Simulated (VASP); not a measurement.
Method: r2SCAN meta-GGA, VASP's PBE PAW potentials (set 64) (plane waves; VASP).

The input files of a VASP run:

KPOINTS_OPT:
```
k-points along high-symmetry lines
6
Line-mode
Reciprocal
  0.000000   0.000000   0.000000 ! GAMMA
  0.000000   0.500000   0.000000 ! X

  0.000000   0.500000   0.000000 ! X
  0.500000   0.500000   0.000000 ! M

  0.500000   0.500000   0.000000 ! M
  0.000000   0.000000   0.000000 ! GAMMA

  0.000000   0.000000   0.000000 ! GAMMA
  0.000000   0.000000   0.500000 ! Z

  0.000000   0.000000   0.500000 ! Z
  0.000000   0.500000   0.500000 ! R

  0.000000   0.500000   0.500000 ! R
  0.500000   0.500000   0.500000 ! A

  0.500000   0.500000   0.500000 ! A
  0.000000   0.000000   0.500000 ! Z

  0.000000   0.500000   0.000000 ! X
  0.000000   0.500000   0.500000 ! R

  0.500000   0.500000   0.000000 ! M
  0.500000   0.500000   0.500000 ! A
```

INCAR:
```
# general
SYSTEM  = WO3
PREC    = Accurate
ENCUT   = 520
LREAL   = .FALSE.
LASPH   = .TRUE.

# electronic loop
EDIFF   = 1E-7
NELM    = 100
ALGO    = Normal
LMAXMIX = 6
LMIXTAU = .TRUE.

# smearing
ISMEAR  = -5

# functional
METAGGA = R2SCAN

# ions
ISIF    = 2

# output
LWAVE   = .FALSE.
LCHARG  = .FALSE.
LORBIT  = 11
NEDOS   = 601

# other
LEFG    = .TRUE.
```

POSCAR:
```
WO3
1
    5.3268949861     0.0000000000    -0.0000000000
    0.0000000000     5.3268949861     0.0000000000
   -0.0000000000     0.0000000000     3.9506783013
W O
2 6
Direct
  0.5000000000   0.0000000000   0.9348347728
  0.0000000000   0.5000000000   0.0651652272
  0.5000000000   0.0000000000   0.4900215219
  0.0000000000   0.5000000000   0.5099784781
  0.2500000000   0.2500000000   0.0000000000
  0.2500000000   0.7500000000   0.0000000000
  0.7500000000   0.7500000000   0.0000000000
  0.7500000000   0.2500000000   0.0000000000
```

File KPOINTS:
```
Automatic mesh
0
Gamma
5 5 6
0 0 0
```

POTCAR, in this order: W_sv O (PBE.64 set). Program: vasp_std.

Output of the run:

### OSZICAR
```
       N       E                     dE             d eps       ncg     rms          rms(c)
DAV:   1     0.626035413767E+03    0.62604E+03   -0.38459E+04  1952   0.177E+03
DAV:   2    -0.140458529255E+03   -0.76649E+03   -0.74293E+03  2194   0.509E+02
DAV:   3    -0.194022883283E+03   -0.53564E+02   -0.53140E+02  2094   0.140E+02
DAV:   4    -0.195134958293E+03   -0.11121E+01   -0.11070E+01  2100   0.217E+01
DAV:   5    -0.195158646169E+03   -0.23688E-01   -0.23681E-01  2012   0.313E+00    0.761E+01
DAV:   6    -0.163361372385E+03    0.31797E+02   -0.64492E+01  2212   0.597E+01    0.188E+01
DAV:   7    -0.155367162969E+03    0.79942E+01   -0.61569E+00  2004   0.136E+01    0.889E+00
DAV:   8    -0.160235572406E+03   -0.48684E+01   -0.26288E+00  1926   0.984E+00    0.377E+00
DAV:   9    -0.156473494659E+03    0.37621E+01   -0.98845E-01  1866   0.637E+00    0.529E-01
DAV:  10    -0.156676545172E+03   -0.20305E+00   -0.13556E-01  2078   0.271E+00    0.469E-01
DAV:  11    -0.156481227197E+03    0.19532E+00   -0.48260E-02  1926   0.175E+00    0.501E-01
DAV:  12    -0.156710251492E+03   -0.22902E+00   -0.87718E-02  1890   0.227E+00    0.147E-01
DAV:  13    -0.156711136314E+03   -0.88482E-03   -0.44878E-03  2112   0.482E-01    0.692E-02
DAV:  14    -0.156712797116E+03   -0.16608E-02   -0.54820E-04  1984   0.190E-01    0.374E-02
DAV:  15    -0.156713419971E+03   -0.62285E-03   -0.42451E-04  1962   0.140E-01    0.350E-02
DAV:  16    -0.156714555912E+03   -0.11359E-02   -0.48395E-04  1902   0.184E-01    0.578E-03
DAV:  17    -0.156714562057E+03   -0.61451E-05   -0.60771E-05  1962   0.667E-02    0.558E-03
DAV:  18    -0.156714602054E+03   -0.39997E-04   -0.37619E-06  2052   0.172E-02    0.438E-03
DAV:  19    -0.156714651398E+03   -0.49344E-04   -0.19889E-05  1896   0.381E-02    0.126E-03
DAV:  20    -0.156714652357E+03   -0.95906E-06   -0.11971E-06  1742   0.818E-03    0.980E-04
DAV:  21    -0.156714652548E+03   -0.19105E-06   -0.92605E-08  1118   0.256E-03    0.461E-04
DAV:  22    -0.156714652524E+03    0.23918E-07   -0.25522E-08  1038   0.117E-03
   1 F= -.15671465E+03 E0= -.15671465E+03  d E =0.000000E+00
       N       E                     dE             ncg
       N       E                     dE             ncg
       N       E                     dE             ncg
```

### OUTCAR
```
------------------------ aborting loop because EDIFF is reached ----------------------------------------
  FORCE on cell =-STRESS in cart. coord.  units (eV):
  Direction    XX          YY          ZZ          XY          YZ          ZX
  --------------------------------------------------------------------------------------
  Total       -0.0025927     -0.0025927     -0.0142334      0.0000000      0.0000000      0.0000000
  in kB       -0.0370547     -0.0370547     -0.2034228      0.0000000      0.0000000      0.0000000
  external PRESSURE =      -0.0925107 kB  Pullay stress =       0.0000000 kB
  volume of cell :      112.10
      direct lattice vectors                 reciprocal lattice vectors
     5.326894986  0.000000000  0.000000000     0.187726622  0.000000000  0.000000000
     0.000000000  5.326894986  0.000000000     0.000000000  0.187726622  0.000000000
     0.000000000  0.000000000  3.950678301     0.000000000  0.000000000  0.253121091
 POSITION                                       TOTAL-FORCE (eV/Angst)
 -----------------------------------------------------------------------------------
      2.66345      0.00000      3.69323        -0.000000      0.000000     -0.004955
      0.00000      2.66345      0.25745        -0.000000      0.000000      0.004955
      2.66345      0.00000      1.93592        -0.000000      0.000000     -0.004456
      0.00000      2.66345      2.01476        -0.000000      0.000000      0.004456
      1.33172      1.33172      0.00000         0.000000      0.000000      0.000000
      1.33172      3.99517      0.00000         0.000000     -0.000000     -0.000000
      3.99517      3.99517      0.00000         0.000000     -0.000000      0.000000
      3.99517      1.33172      0.00000        -0.000000      0.000000      0.000000
 -----------------------------------------------------------------------------------
    total drift:                               -0.000000      0.000000     -0.000000
  FREE ENERGIE OF THE ION-ELECTRON SYSTEM (eV)
  ---------------------------------------------------
  free  energy   TOTEN  =      -156.7146525245 eV

  energy  without entropy=     -156.7146525245  energy(sigma->0) =     -156.71465252

 total charge

# of ion       s       p       d       tot
------------------------------------------
    1        2.388   6.546   2.989  11.923
    2        2.388   6.546   2.989  11.923
    3        1.585   3.500   0.000   5.085
    4        1.585   3.500   0.000   5.085
    5        1.575   3.547   0.000   5.122
    6        1.575   3.547   0.000   5.122
    7        1.575   3.547   0.000   5.122
    8        1.575   3.547   0.000   5.122
--------------------------------------------------
tot         14.245  34.282   5.978  54.505
```
(Selected blocks of OUTCAR.)

### OUTCAR
```
 val. band max:        1.2412247669   @ k =   0.0000   0.0000   0.5000

 cond. band min:       2.1544485302   @ k =   0.0000   0.0000   0.0000


 Fermi energy:         1.2791888384

 k-point     1 :       0.0000    0.0000    0.0000
  band No.  band energies     occupation
      1     -75.6269      2.00000
      2     -75.6254      2.00000
      3     -39.2116      2.00000
      4     -39.2081      2.00000
      5     -39.1707      2.00000
      6     -39.1707      2.00000
      7     -39.0875      2.00000
      8     -39.0875      2.00000
      9     -18.2894      2.00000
     10     -17.5766      2.00000
     11     -17.5355      2.00000
     12     -17.3961      2.00000
     13     -16.3276      2.00000
     14     -16.3276      2.00000
     15      -6.2033      2.00000
     16      -5.7917      2.00000
     17      -4.4380      2.00000
     18      -2.8801      2.00000
     19      -2.8801      2.00000
     20      -2.1722      2.00000
     21      -1.7963      2.00000
     22      -1.7963      2.00000
     23      -1.5283      2.00000
     24      -1.5283      2.00000
     25      -1.4971      2.00000
     26      -0.4318      2.00000
     27      -0.4318      2.00000
     28      -0.3510      2.00000
     29      -0.0453      2.00000
     30       0.0366      2.00000
     31       0.0366      2.00000
     32       1.2333      2.00000
     33       2.1544      0.00000
     34       3.0333      0.00000
     35       3.0333      0.00000
     36       6.3113      0.00000
     37       6.4356      0.00000
     38       6.4356      0.00000

 k-point     2 :       0.2000    0.0000    0.0000
  band No.  band energies     occupation
      1     -75.6268      2.00000
      2     -75.6255      2.00000
      3     -39.2118      2.00000
      4     -39.2086      2.00000
      5     -39.1628      2.00000
      6     -39.1624      2.00000
      7     -39.0955      2.00000
      8     -39.0954      2.00000
      9     -18.1723      2.00000
     10     -17.5965      2.00000
...
```

Unless said otherwise, spin-orbit coupling is left out, though it shifts the bands of the heavy elements here.

The structure comes from a computed database's WO3 entry (P4/nmm); how it stands against other phases isn't given here. It was relaxed first.
